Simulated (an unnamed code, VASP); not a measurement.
# Ta (Ta(110) slab): VASP beside the unnamed code

Wanted: the spread between two codes on one cell, functional and k mesh. The cell is taken from a series of runs on this material, whose earlier steps may have relaxed, scaled, displaced or heated it; both programs get it as it stands.

Calculated with the unnamed code; plane waves, with VASP 6.6.1 beside it; PBE.

## (1) The structure

The cell holds 24 atoms: 24 Ta. Cell: a = 5.750 Å, b = 5.750 Å, c = 26.738 Å, α = 90.0°, β = 90.0°, γ = 109.5°. It derives from Ta. Slab of Ta cut on (1 1 0), 11.7 A thick, 2 x 2 surface cells, both faces free; (so at first; earlier steps may have moved the atoms). Lattice constants are starting values near those of PBE. Vacuum lies along c.

## (2) VASP: single point, PBE

With cell and atoms fixed, the geometry can't cause a difference; cores, projectors, grids and the points listed under the comparison can.

Lines of VASP's logs that name or quote its potential files are left out.

The input, INCAR:

```
SYSTEM = Ta
PREC = Accurate
ENCUT = 400
EDIFF = 1E-06
NELM = 120
ISMEAR = -1
SIGMA = 0.1
LREAL = .FALSE.
ALGO = Normal
GGA = PE
NBANDS = 163
LASPH = .TRUE.
LORBIT = 11
LWAVE = .FALSE.
LCHARG = .FALSE.
ISIF = 2
GGA_COMPAT = .FALSE.
KPAR = 4
```

The input, POSCAR:

```
Ta
1.0
    5.7504100000      0.0000000000      0.0000000000
   -1.9168000000      5.4215400000      0.0000000000
    0.0000000000      0.0000000000     26.7379700000
Ta
24
Direct
    1.0000000000      0.0000000000      0.2840600000
    0.2500000000      0.2500000000      0.3682400000
    1.0000000000      0.0000000000      0.4561800000
    0.2500000000      0.2500000000      0.5438200000
    1.0000000000      0.0000000000      0.6317600000
    0.2500000000      0.2500000000      0.7159400000
    1.0000000000      0.5000000000      0.2840600000
    0.2500000000      0.7500000000      0.3682400000
    1.0000000000      0.5000000000      0.4561800000
    0.2500000000      0.7500000000      0.5438200000
    1.0000000000      0.5000000000      0.6317600000
    0.2500000000      0.7500000000      0.7159400000
    0.5000000000      0.0000000000      0.2840600000
    0.7500000000      0.2500000000      0.3682400000
    0.5000000000      0.0000000000      0.4561800000
    0.7500000000      0.2500000000      0.5438200000
    0.5000000000      0.0000000000      0.6317600000
    0.7500000000      0.2500000000      0.7159400000
    0.5000000000      0.5000000000      0.2840600000
    0.7500000000      0.7500000000      0.3682400000
    0.5000000000      0.5000000000      0.4561800000
    0.7500000000      0.7500000000      0.5438200000
    0.5000000000      0.5000000000      0.6317600000
    0.7500000000      0.7500000000      0.7159400000
```

The input, KPOINTS:

```
Automatic mesh
0
Gamma
7 7 1
0 0 0
```

PAW data sets: Ta_pv (PBE family, release 64).

Run with:

```bash
$ mpirun -np 4 vasp_std
```

Numbers of over 12 decimals in the logs are rounded to 6 here.

What it wrote:

```text
[banner, memory and clock lines left out]
running    4 mpi-ranks, on    1 nodes
 distrk:  each k-point on    1 cores,    4 groups
 distr:  one band on    1 cores,    1 groups

 POSCAR found type information on POSCAR Ta
 POSCAR found :  1 types and      24 ions
|                                                                             |
|               ----> ADVICE to this user running VASP <----                  |
|                                                                             |
|     You have a (more or less) 'large supercell' and for larger cells it     |
|     might be more efficient to use real-space projection operators.         |
|     Therefore, try LREAL= Auto in the INCAR file.                           |
|     Mind: For very accurate calculation, you might also keep the            |
|     reciprocal projection scheme (i.e. LREAL=.FALSE.).                      |
|                                                                             |

 LDA part: xc-table for (Slater+PW92), standard interpolation
 POSCAR, INCAR and KPOINTS ok, starting setup
 FFT: planning ... GRIDC
 FFT: planning ... GRID_SOFT
 FFT: planning ... GRID
 WAVECAR not read
 entering main loop
       N       E                     dE             d eps       ncg     rms          rms(c)
DAV:   1     0.233556145549E+04    0.23356E+04   -0.13364E+05  6520   0.126E+03
DAV:   2    -0.170514672962E+03   -0.25061E+04   -0.24417E+04  5912   0.397E+02
DAV:   3    -0.290174490893E+03   -0.11966E+03   -0.11315E+03  6832   0.745E+01
DAV:   4    -0.295616429292E+03   -0.54419E+01   -0.53297E+01  6752   0.139E+01
DAV:   5    -0.295864545371E+03   -0.24812E+00   -0.24631E+00  7136   0.251E+00    0.643E+01
DAV:   6    -0.413704960101E+03   -0.11784E+03   -0.48963E+02  7777   0.691E+01    0.494E+01
DAV:   7    -0.329515755361E+03    0.84189E+02   -0.11887E+03  7641   0.475E+01    0.417E+01
DAV:   8    -0.287921039446E+03    0.41595E+02   -0.29024E+02  6832   0.267E+01    0.181E+01
DAV:   9    -0.275118932852E+03    0.12802E+02   -0.57622E+01  7096   0.136E+01    0.791E+00
DAV:  10    -0.275519142107E+03   -0.40021E+00   -0.80771E+00  6880   0.540E+00    0.614E+00
DAV:  11    -0.275538267769E+03   -0.19126E-01   -0.71956E-01  6736   0.282E+00    0.553E+00
DAV:  12    -0.275000380266E+03    0.53789E+00   -0.56537E-01  6208   0.220E+00    0.334E+00
DAV:  13    -0.274915383094E+03    0.84997E-01   -0.21429E-01  6624   0.120E+00    0.196E+00
DAV:  14    -0.274872661365E+03    0.42722E-01   -0.10722E-01  6976   0.151E+00    0.836E-01
[...]
DAV:  22    -0.274866515714E+03   -0.63139E-04   -0.29482E-05  4944   0.156E-02    0.118E-02
DAV:  23    -0.274866671090E+03   -0.15538E-03   -0.11634E-05  5008   0.116E-02    0.616E-03
DAV:  24    -0.274866753875E+03   -0.82785E-04   -0.25938E-06  4256   0.288E-03    0.516E-03
DAV:  25    -0.274866839862E+03   -0.85987E-04   -0.42500E-06  4152   0.572E-03    0.249E-03
DAV:  26    -0.274866844493E+03   -0.46312E-05   -0.36729E-07  3760   0.117E-03    0.155E-03
DAV:  27    -0.274866850381E+03   -0.58879E-05   -0.23624E-07  3520   0.112E-03    0.589E-04
DAV:  28    -0.274866851981E+03   -0.15996E-05   -0.87436E-08  3440   0.823E-04    0.241E-04
DAV:  29    -0.274866852336E+03   -0.35479E-06   -0.50020E-08  3216   0.545E-04
   1 F= -.27486685E+03 E0= -.27435424E+03  d E =-.102523E+01
```

OUTCAR, selected parts (step 2):

```text
ion  position               nearest neighbor table
   1  0.000  0.000  0.284-   2 2.80  20 2.80  13 2.88  13 2.88   7 2.88   7 2.88  14 3.25   8 3.25
                            19 3.32  19 3.32
   2  0.250  0.250  0.368-   1 2.80  19 2.80  14 2.88  14 2.88   8 2.88   8 2.88   3 2.88  21 2.88
                            13 3.25   7 3.25  20 3.32  20 3.32   9 3.32  15 3.32
   3  0.000  0.000  0.456-   4 2.87  22 2.87  15 2.88  15 2.88   9 2.88   9 2.88  20 2.88   2 2.88
                            10 3.32  16 3.32  21 3.32  21 3.32   8 3.32  14 3.32
   4  0.250  0.250  0.544-   3 2.87  21 2.87  16 2.88  16 2.88  10 2.88  10 2.88   5 2.88  23 2.88
                            15 3.32   9 3.32  22 3.32  22 3.32  11 3.32  17 3.32
   5  0.000  0.000  0.632-   6 2.80  24 2.80  17 2.88  17 2.88  11 2.88  11 2.88  22 2.88   4 2.88
                            12 3.25  18 3.25  23 3.32  23 3.32  10 3.32  16 3.32
   6  0.250  0.250  0.716-   5 2.80  23 2.80  18 2.88  18 2.88  12 2.88  12 2.88  11 3.25  17 3.25
                            24 3.32  24 3.32
   7  0.000  0.500  0.284-   8 2.80  14 2.80  19 2.88  19 2.88   1 2.88   1 2.88   2 3.25  20 3.25
                            13 3.32  13 3.32
   8  0.250  0.750  0.368-   7 2.80  13 2.80  20 2.88  20 2.88   2 2.88   2 2.88  15 2.88   9 2.88
                            19 3.25   1 3.25  14 3.32  14 3.32  21 3.32   3 3.32
   9  0.000  0.500  0.456-  10 2.87  16 2.87  21 2.88  21 2.88   3 2.88   3 2.88   8 2.88  14 2.88
                             4 3.32  22 3.32  15 3.32  15 3.32  20 3.32   2 3.32
  10  0.250  0.750  0.544-   9 2.87  15 2.87  22 2.88  22 2.88   4 2.88   4 2.88  17 2.88  11 2.88
                            21 3.32   3 3.32  16 3.32  16 3.32  23 3.32   5 3.32
  11  0.000  0.500  0.632-  12 2.80  18 2.80  23 2.88  23 2.88   5 2.88   5 2.88  10 2.88  16 2.88
                             6 3.25  24 3.25  17 3.32  17 3.32  22 3.32   4 3.32
  12  0.250  0.750  0.716-  11 2.80  17 2.80  24 2.88  24 2.88   6 2.88   6 2.88  23 3.25   5 3.25
                            18 3.32  18 3.32
  13  0.500  0.000  0.284-   8 2.80  14 2.80   1 2.88   1 2.88  19 2.88  19 2.88   2 3.25  20 3.25
                             7 3.32   7 3.32
  14  0.750  0.250  0.368-   7 2.80  13 2.80   2 2.88   2 2.88  20 2.88  20 2.88  15 2.88   9 2.88
                            19 3.25   1 3.25   8 3.32   8 3.32  21 3.32   3 3.32
  15  0.500  0.000  0.456-  10 2.87  16 2.87   3 2.88   3 2.88  21 2.88  21 2.88   8 2.88  14 2.88
                             4 3.32  22 3.32   9 3.32   9 3.32  20 3.32   2 3.32
  16  0.750  0.250  0.544-   9 2.87  15 2.87   4 2.88   4 2.88  22 2.88  22 2.88  17 2.88  11 2.88
                            21 3.32   3 3.32  10 3.32  10 3.32  23 3.32   5 3.32
  17  0.500  0.000  0.632-  12 2.80  18 2.80   5 2.88   5 2.88  23 2.88  23 2.88  10 2.88  16 2.88
                             6 3.25  24 3.25  11 3.32  11 3.32  22 3.32   4 3.32
  18  0.750  0.250  0.716-  11 2.80  17 2.80   6 2.88   6 2.88  24 2.88  24 2.88  23 3.25   5 3.25
                            12 3.32  12 3.32
  19  0.500  0.500  0.284-   2 2.80  20 2.80   7 2.88   7 2.88  13 2.88  13 2.88  14 3.25   8 3.25
                             1 3.32   1 3.32
  20  0.750  0.750  0.368-   1 2.80  19 2.80   8 2.88   8 2.88  14 2.88  14 2.88   3 2.88  21 2.88
                            13 3.25   7 3.25   2 3.32   2 3.32  15 3.32   9 3.32
  21  0.500  0.500  0.456-   4 2.87  22 2.87   9 2.88   9 2.88  15 2.88  15 2.88  20 2.88   2 2.88
                            10 3.32  16 3.32   3 3.32   3 3.32  14 3.32   8 3.32
  22  0.750  0.750  0.544-   3 2.87  21 2.87  10 2.88  10 2.88  16 2.88  16 2.88   5 2.88  23 2.88
                            15 3.32   9 3.32   4 3.32   4 3.32  17 3.32  11 3.32
  23  0.500  0.500  0.632-   6 2.80  24 2.80  11 2.88  11 2.88  17 2.88  17 2.88  22 2.88   4 2.88
                            12 3.25  18 3.25   5 3.32   5 3.32  16 3.32  10 3.32
  24  0.750  0.750  0.716-   5 2.80  23 2.80  12 2.88  12 2.88  18 2.88  18 2.88  11 3.25  17 3.25
                             6 3.32   6 3.32

  LATTYP: Found a base centered orthorhombic cell.
 ALAT       =     6.6400046388
 B/A-ratio  =     1.4142126157
 C/A-ratio  =     4.0267998976

 Subroutine GETGRP returns: Found  8 space group operations
 (whereof  4 operations were pure point group operations)

The static configuration has the point symmetry C_2v.
 The point group associated with its full space group is D_2h.

 Found     16 irreducible k-points:

   k-points           NKPTS =     16   k-points in BZ     NKDIM =     16   number of bands    NBANDS=    163

   dimension x,y,z NGX =    40 NGY =   40 NGZ =  180
   dimension x,y,z NGXF=    80 NGYF=   80 NGZF=  360

   ENCUT  =  400.0 eV  29.40 Ry    5.42 a.u.   9.38  9.38 43.60*2*pi/ulx,y,z

   NELECT =     264.0000    total number of electrons

 k-points in reciprocal lattice and weights: Automatic mesh
   0.00000000  0.00000000  0.00000000       0.020
   0.14285714 -0.00000000  0.00000000       0.082
   0.28571429 -0.00000000  0.00000000       0.082
   0.42857143 -0.00000000  0.00000000       0.082
   0.14285714  0.14285714  0.00000000       0.041
   0.28571429  0.14285714  0.00000000       0.082
   0.42857143  0.14285714  0.00000000       0.082
  -0.42857143  0.14285714  0.00000000       0.082
  -0.28571429  0.14285714  0.00000000       0.082
[...]
0.42857143  0.42857143  0.00000000       0.041
  -0.42857143  0.42857143  0.00000000       0.041

 average (electrostatic) potential at core
       1 -41.6596       2 -41.2571       3 -41.2357       4 -41.2357       5 -41.2571
       6 -41.6596       7 -41.6596       8 -41.2571       9 -41.2357      10 -41.2357
      11 -41.2571      12 -41.6596      13 -41.6596      14 -41.2571      15 -41.2357
      16 -41.2357      17 -41.2571      18 -41.6596      19 -41.6596      20 -41.2571
      21 -41.2357      22 -41.2357      23 -41.2571      24 -41.6596

 E-fermi :   0.7581

 k-point     1 :       0.0000    0.0000    0.0000
  band No.  band energies     occupation
    ...
    120       0.3994      1.94617
    121       0.3994      1.94617
    122       0.3994      1.94617
    123       0.3994      1.94617
    124       0.4158      1.93685
    125       0.9472      0.26231
    126       0.9746      0.20601
    127       0.9849      0.18767
    128       1.0844      0.07378
    129       1.0926      0.06817
    ...

 k-point     2 :       0.1429   -0.0000    0.0000
  band No.  band energies     occupation
    ...
    122       0.4207      1.93382
    123       0.4249      1.93107
    124       0.4313      1.92666
    125       0.8084      0.75387
    126       0.8429      0.59994
    127       0.8806      0.45418
    128       0.8812      0.45220
    129       0.9114      0.35529
    130       0.9547      0.24570
    131       0.9710      0.21277
    ...

 k-point     3 :       0.2857   -0.0000    0.0000
  band No.  band energies     occupation
    ...
    128       0.5209      1.82935
    129       0.5753      1.72308
    130       0.6631      1.44231
    131       0.6710      1.40993
    132       0.6972      1.29550
    133       0.8943      0.40809
    134       0.9318      0.29944
    135       0.9555      0.24399
    136       0.9937      0.17330
    137       0.9999      0.16370
    ...

  Total      -10.4608405    -10.2685503     -0.7667358      0.2719415      0.0000000      0.0000000
  in kB      -20.1060730    -19.7364849     -1.4736910      0.5226804      0.0000000      0.0000000
  external PRESSURE =     -13.7720830 kB  Pullay stress =       0.0000000 kB

  energy-cutoff  :      400.00
  volume of cell :      833.59
      direct lattice vectors                 reciprocal lattice vectors
     5.750410000  0.000000000  0.000000000     0.173900644  0.061483039  0.000000000
    -1.916800000  5.421540000  0.000000000     0.000000000  0.184449437  0.000000000
     0.000000000  0.000000000 26.737970000     0.000000000  0.000000000  0.037399997

 POSITION                                       TOTAL-FORCE (eV/Angst)
 -----------------------------------------------------------------------------------
      0.00000      0.00000      7.59519         0.000000      0.000000      0.031798
      0.95840      1.35539      9.84599         0.000000     -0.000000     -0.027516
      0.00000      0.00000     12.19733         0.000000      0.000000     -0.020203
      0.95840      1.35539     14.54064        -0.000000     -0.000000      0.020203
      0.00000      0.00000     16.89198        -0.000000      0.000000      0.027516
      0.95840      1.35539     19.14278         0.000000      0.000000     -0.031798
     -0.95840      2.71077      7.59519        -0.000000     -0.000000      0.031798
      0.00000      4.06616      9.84599         0.000000     -0.000000     -0.027516
     -0.95840      2.71077     12.19733         0.000000      0.000000     -0.020203
      0.00000      4.06616     14.54064        -0.000000     -0.000000      0.020203
     -0.95840      2.71077     16.89198         0.000000      0.000000      0.027516
      0.00000      4.06616     19.14278        -0.000000     -0.000000     -0.031798
      2.87520      0.00000      7.59519         0.000000      0.000000      0.031798
      3.83361      1.35539      9.84599         0.000000     -0.000000     -0.027516
      2.87520      0.00000     12.19733         0.000000      0.000000     -0.020203
      3.83361      1.35539     14.54064        -0.000000     -0.000000      0.020203
      2.87520      0.00000     16.89198         0.000000      0.000000      0.027516
      3.83361      1.35539     19.14278        -0.000000      0.000000     -0.031798
      1.91680      2.71077      7.59519        -0.000000     -0.000000      0.031798
      2.87521      4.06616      9.84599         0.000000     -0.000000     -0.027516
      1.91680      2.71077     12.19733         0.000000      0.000000     -0.020203
      2.87521      4.06616     14.54064        -0.000000     -0.000000      0.020203
      1.91680      2.71077     16.89198        -0.000000      0.000000      0.027516
      2.87521      4.06616     19.14278        -0.000000     -0.000000     -0.031798
 -----------------------------------------------------------------------------------
    total drift:                               -0.000000      0.000000     -0.000000

  FREE ENERGIE OF THE ION-ELECTRON SYSTEM (eV)
  ---------------------------------------------------
  free  energy   TOTEN  =      -274.8668523356 eV

  energy  without entropy=     -273.8416196741  energy(sigma->0) =     -274.35423600

 total charge
# of ion       s       p       d       tot
------------------------------------------
    1        0.379   6.092   2.383   8.854
    2        0.372   6.175   2.385   8.933
    3        0.367   6.170   2.366   8.903
    4        0.367   6.170   2.366   8.903
    5        0.372   6.175   2.385   8.933
    6        0.379   6.092   2.383   8.854
    7        0.379   6.092   2.383   8.854
    8        0.372   6.175   2.385   8.933
    9        0.367   6.170   2.366   8.903
   10        0.367   6.170   2.366   8.903
   11        0.372   6.175   2.385   8.933
   12        0.379   6.092   2.383   8.854
   13        0.379   6.092   2.383   8.854
   14        0.372   6.175   2.385   8.933
   15        0.367   6.170   2.366   8.903
   16        0.367   6.170   2.366   8.903
   17        0.372   6.175   2.385   8.933
   18        0.379   6.092   2.383   8.854
   19        0.379   6.092   2.383   8.854
   20        0.372   6.175   2.385   8.933
   21        0.367   6.170   2.366   8.903
   22        0.367   6.170   2.366   8.903
   23        0.372   6.175   2.385   8.933
   24        0.379   6.092   2.383   8.854
--------------------------------------------------
tot          8.950 147.494  57.074 213.517

[... 3 further parts left out ...]
```

(Continued in part 2 of 2.)

[Lines on the potential files, build, host, timing and source positions are cut from VASP's logs without a mark.]

[Logs are printed without paths, hosts, clocks, repeated set-up lines and the standing remarks that a program may print on its own settings, such as how far it seeks lower states.]

[Hosts, paths, dates, database ids (printed as entryN), source tags and the programs' standing remarks are cut or masked in the printed files.]

[VASP runs that did not converge can be left out without a line of their own.]
